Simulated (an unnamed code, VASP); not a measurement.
## Cross-check of AlH6C2Cl (dimethylaluminium chloride) between VASP and the unnamed code

Wanted: the spread between two codes on one cell, functional and k mesh. The cell is taken from a series of runs on this material, whose earlier steps may have relaxed, scaled, displaced or heated it; both programs get it as it stands.

Method: plane waves, with VASP 6.6.1 beside it; HSE06 with D3(BJ), in the unnamed code.

## (1) The starting structure

The cell holds 10 atoms: 1 Al, 2 C, 6 H and 1 Cl. Cell: a = 15.000 Å, b = 15.300 Å, c = 15.600 Å, α = 90.0°, β = 90.0°, γ = 90.0°. As first built, before any earlier steps moved the atoms or strained the cell (in the runner's words): one molecule of dimethylaluminium chloride in a box of 15 x 15.3 x 15.6 A, bonds from typed starting values, eased by MACE. Vacuum lies along a, b and c.

Structure file:

```cif
data_structure
_symmetry_space_group_name_H-M 'P 1'
_symmetry_Int_Tables_number 1
_cell_length_a 15.0000
_cell_length_b 15.3000
_cell_length_c 15.6000
_cell_angle_alpha 90.000
_cell_angle_beta 90.000
_cell_angle_gamma 90.000
_cell_volume 3580.20
loop_
_atom_site_label
_atom_site_type_symbol
_atom_site_fract_x
_atom_site_fract_y
_atom_site_fract_z
_atom_site_occupancy
Al1 Al 0.48924 0.49530 0.50625 1
C2 C 0.48368 0.49580 0.38140 1
C3 C 0.59831 0.49594 0.57420 1
H4 H 0.54773 0.47755 0.35221 1
H5 H 0.43199 0.45131 0.35720 1
H6 H 0.46652 0.56152 0.35786 1
H7 H 0.58538 0.49558 0.64341 1
H8 H 0.64005 0.43889 0.55877 1
H9 H 0.63870 0.55405 0.55920 1
Cl10 Cl 0.36555 0.49533 0.57302 1
```

## (2) VASP: single point, HSE06 with D3(BJ)

A single point takes one fixed geometry, so differences don't come from the geometry; what else differs is listed under the comparison.

Lines of VASP's logs that name or quote its potential files are left out.

The run reads the wave functions of an earlier VASP run, which isn't shown here.

The input, INCAR:

```
SYSTEM = AlH6C2Cl
PREC = Accurate
ENCUT = 970
EDIFF = 1E-06
NELM = 100
ISMEAR = -1
SIGMA = 0.01
LREAL = .FALSE.
ALGO = Normal
LHFCALC = .TRUE.
AEXX = 0.25
GGA = PE
HFSCREEN = 0.208
IVDW = 12
VDW_S6 = 1
VDW_S8 = 2.31
VDW_A1 = 0.383
VDW_A2 = 5.685
LASPH = .TRUE.
NBANDS = 22
PRECFOCK = Fast
LORBIT = 11
LWAVE = .FALSE.
LCHARG = .FALSE.
ISIF = 2
```

The input, POSCAR:

```
AlH6C2Cl
1.0
   15.0000000000      0.0000000000      0.0000000000
    0.0000000000     15.3000000000      0.0000000000
    0.0000000000      0.0000000000     15.6000000000
Al C H Cl
1 2 6 1
Direct
    0.4892400000      0.4953000000      0.5062500000
    0.4836800000      0.4958000000      0.3814000000
    0.5983100000      0.4959400000      0.5742000000
    0.5477300000      0.4775500000      0.3522100000
    0.4319900000      0.4513100000      0.3572000000
    0.4665200000      0.5615200000      0.3578600000
    0.5853800000      0.4955800000      0.6434100000
    0.6400500000      0.4388900000      0.5587700000
    0.6387000000      0.5540500000      0.5592000000
    0.3655500000      0.4953300000      0.5730200000
```

The input, KPOINTS:

```
Automatic mesh
0
Gamma
1 1 1
0 0 0
```

The projector-augmented-wave data sets are Al, C_h, H_h and Cl_h (PBE family, release 64).

The run is started by

```bash
> export OMP_NUM_THREADS=3
> mpirun -np 1 vasp_gam
```

Numbers of over 12 decimals in the logs are rounded to 6 here.

Log:

```text
[banner, memory and clock lines left out]
running    1 mpi-ranks, on    1 nodes
 distrk:  each k-point on    1 cores,    1 groups
 distr:  one band on    1 cores,    1 groups
 Offloading initialized ...    1 GPUs detected
 POSCAR found type information on POSCAR AlC H Cl
 POSCAR found :  4 types and      10 ions
 LDA part: xc-table for (Slater+PW92), standard interpolation
 found WAVECAR, reading the header
 POSCAR, INCAR and KPOINTS ok, starting setup
 FFT: planning ... GRIDC
 FFT: planning ... GRID_SOFT
 FFT: planning ... GRID
 reading WAVECAR
 the WAVECAR file was read successfully
 initial charge from wavefunction
 entering main loop
       N       E                     dE             d eps       ncg     rms          rms(c)
DAV:   1    -0.544243707047E+02   -0.54424E+02   -0.82145E-01    64   0.538E+00    0.879E+00
DAV:   2    -0.544292118294E+02   -0.48411E-02   -0.23365E-02    64   0.884E-01    0.631E+00
DAV:   3    -0.544276271673E+02    0.15847E-02   -0.14609E-03    72   0.219E-01    0.417E+00
DAV:   4    -0.544270301625E+02    0.59700E-03   -0.46516E-04    64   0.112E-01    0.243E+00
DAV:   5    -0.544268293238E+02    0.20084E-03   -0.10074E-04    64   0.535E-02    0.141E+00
DAV:   6    -0.544267596451E+02    0.69679E-04   -0.25288E-05    64   0.270E-02    0.806E-01
DAV:   7    -0.544267416940E+02    0.17951E-04   -0.94808E-06    64   0.165E-02    0.460E-01
DAV:   8    -0.544267440331E+02   -0.23391E-05   -0.36544E-06    64   0.104E-02    0.262E-01
DAV:   9    -0.544267543169E+02   -0.10284E-04   -0.15568E-06    48   0.692E-03    0.152E-01
DAV:  10    -0.544267675393E+02   -0.13222E-04   -0.10987E-06    48   0.555E-03    0.860E-02
DAV:  11    -0.544267815090E+02   -0.13970E-04   -0.56383E-07    48   0.376E-03    0.486E-02
DAV:  12    -0.544267951551E+02   -0.13646E-04   -0.37556E-07    48   0.285E-03    0.268E-02
DAV:  13    -0.544268080044E+02   -0.12849E-04   -0.24920E-07    48   0.218E-03    0.147E-02
DAV:  14    -0.544268198604E+02   -0.11856E-04   -0.18221E-07    48   0.177E-03    0.768E-03
[...]
DAV:  39    -0.544269394931E+02   -0.16409E-05   -0.21127E-09    48   0.146E-04    0.183E-04
DAV:  40    -0.544269410102E+02   -0.15172E-05   -0.18731E-09    48   0.137E-04    0.172E-04
DAV:  41    -0.544269424124E+02   -0.14021E-05   -0.16910E-09    56   0.130E-04    0.161E-04
DAV:  42    -0.544269437081E+02   -0.12958E-05   -0.14664E-09    48   0.126E-04    0.151E-04
DAV:  43    -0.544269449057E+02   -0.11975E-05   -0.13819E-09    56   0.116E-04    0.142E-04
DAV:  44    -0.544269460124E+02   -0.11067E-05   -0.11721E-09    48   0.112E-04    0.133E-04
DAV:  45    -0.544269470358E+02   -0.10234E-05   -0.11037E-09    56   0.104E-04    0.125E-04
DAV:  46    -0.544269479816E+02   -0.94578E-06   -0.94040E-10    48   0.100E-04
   1 F= -.54563294E+02 E0= -.54563294E+02  d E =-.321462E-13
```

OUTCAR, selected parts (step 2):

```text
ion  position               nearest neighbor table
   1  0.489  0.495  0.506-   2 1.95   3 1.95  10 2.13
   2  0.484  0.496  0.381-   5 1.10   4 1.10   6 1.10   1 1.95
   3  0.598  0.496  0.574-   7 1.10   8 1.10   9 1.10   1 1.95
   4  0.548  0.478  0.352-   2 1.10
   5  0.432  0.451  0.357-   2 1.10
   6  0.467  0.562  0.358-   2 1.10
   7  0.585  0.496  0.643-   3 1.10
   8  0.640  0.439  0.559-   3 1.10
   9  0.639  0.554  0.559-   3 1.10
  10  0.366  0.495  0.573-   1 2.13

  LATTYP: Found a simple orthorhombic cell.
 ALAT       =    15.0000000000
 B/A-ratio  =     1.0200000000
 C/A-ratio  =     1.0400000000

 Subroutine GETGRP returns: Found  1 space group operations
 (whereof  1 operations were pure point group operations)

The static configuration has the point symmetry C_1 .

 Found      1 irreducible k-points:

   k-points           NKPTS =      1   k-points in BZ     NKDIM =      1   number of bands    NBANDS=     22

   dimension x,y,z NGX =   160 NGY =  160 NGZ =  160
   dimension x,y,z NGXF=   320 NGYF=  320 NGZF=  320

   ENCUT  =  970.0 eV  71.29 Ry    8.44 a.u.  38.09 38.85 39.62*2*pi/ulx,y,z

   NELECT =      24.0000    total number of electrons

 k-points in reciprocal lattice and weights: Automatic mesh
   0.00000000  0.00000000  0.00000000       1.000

  exchange ACFDT corr.  =         0.00000000  see jH, gK, PRB 81, 115126

 average (electrostatic) potential at core
       1 -80.5839       2 -78.1322       3 -78.1377       4 -40.0249       5 -40.0337
       6 -40.1177       7 -39.9692       8 -40.1103       9 -40.1141      10-149.7707

 E-fermi :  -7.0307

 k-point     1 :       0.0000    0.0000    0.0000
  band No.  band energies     occupation
    ...
      8     -10.4972      2.00000
      9      -8.6067      2.00000
     10      -8.5379      2.00000
     11      -8.5017      2.00000
     12      -7.3368      2.00000
     13      -0.8939      0.00000
     14      -0.7259      0.00000
     15       0.2386      0.00000
     16       0.2769      0.00000
     17       0.3696      0.00000
    ...

 Edisp (eV)   -0.13635

  Total      -1.20992    -0.62541    -0.96618     0.00453    -0.00438     0.19956
  in kB      -0.54145    -0.27988    -0.43237     0.00203    -0.00196     0.08931
  external pressure =       -0.42 kB  Pullay stress =        0.00 kB

  energy-cutoff  :      970.00
  volume of cell :     3580.20
      direct lattice vectors                 reciprocal lattice vectors
    15.000000000  0.000000000  0.000000000     0.066666667  0.000000000  0.000000000
     0.000000000 15.300000000  0.000000000     0.000000000  0.065359477  0.000000000
     0.000000000  0.000000000 15.600000000     0.000000000  0.000000000  0.064102564

 POSITION                                       TOTAL-FORCE (eV/Angst)
 -----------------------------------------------------------------------------------
      7.33860      7.57809      7.89750        -0.081144     -0.008282      0.046546
      7.25520      7.58574      5.94984         0.010239      0.010163     -0.073711
      8.97465      7.58788      8.95752         0.064436      0.006037      0.021652
      8.21595      7.30652      5.49448        -0.204801      0.056136      0.095456
      6.47985      6.90504      5.57232         0.149822      0.126826      0.079331
      6.99780      8.59126      5.58262         0.045385     -0.189750      0.072832
      8.78070      7.58237     10.03720         0.037625      0.001348     -0.210380
      9.60075      6.71502      8.71681        -0.130637      0.168047      0.050125
      9.58050      8.47696      8.72352        -0.122189     -0.172804      0.050682
      5.48325      7.57855      8.93911         0.231263      0.002280     -0.132533
 -----------------------------------------------------------------------------------
    total drift:                                0.000217     -0.000248     -0.000181

  FREE ENERGIE OF THE ION-ELECTRON SYSTEM (eV)
  ---------------------------------------------------
  free  energy   TOTEN  =       -54.5632942613 eV

  energy  without entropy=      -54.5632942613  energy(sigma->0) =      -54.56329426

 total charge
# of ion       s       p       d       tot
------------------------------------------
    1        0.497   0.402   0.000   0.899
    2        0.446   1.029   0.000   1.475
    3        0.446   1.029   0.000   1.475
    4        0.354   0.012   0.000   0.366
    5        0.353   0.012   0.000   0.364
    6        0.351   0.012   0.000   0.363
    7        0.354   0.012   0.000   0.366
    8        0.352   0.012   0.000   0.364
    9        0.352   0.012   0.000   0.363
   10        1.122   2.235   0.000   3.357
--------------------------------------------------
tot          4.626   4.765   0.000   9.391
```

[end of part 1 of 2]

[Lines on the potential files, build, host, timing and source positions are cut from VASP's logs without a mark.]

[Logs are printed without paths, hosts, clocks, repeated set-up lines and the standing remarks that a program may print on its own settings, such as how far it seeks lower states.]

[Hosts, paths, dates, database ids (printed as entryN), source tags and the programs' standing remarks are cut or masked in the printed files.]

[VASP runs that did not converge can be left out without a line of their own.]
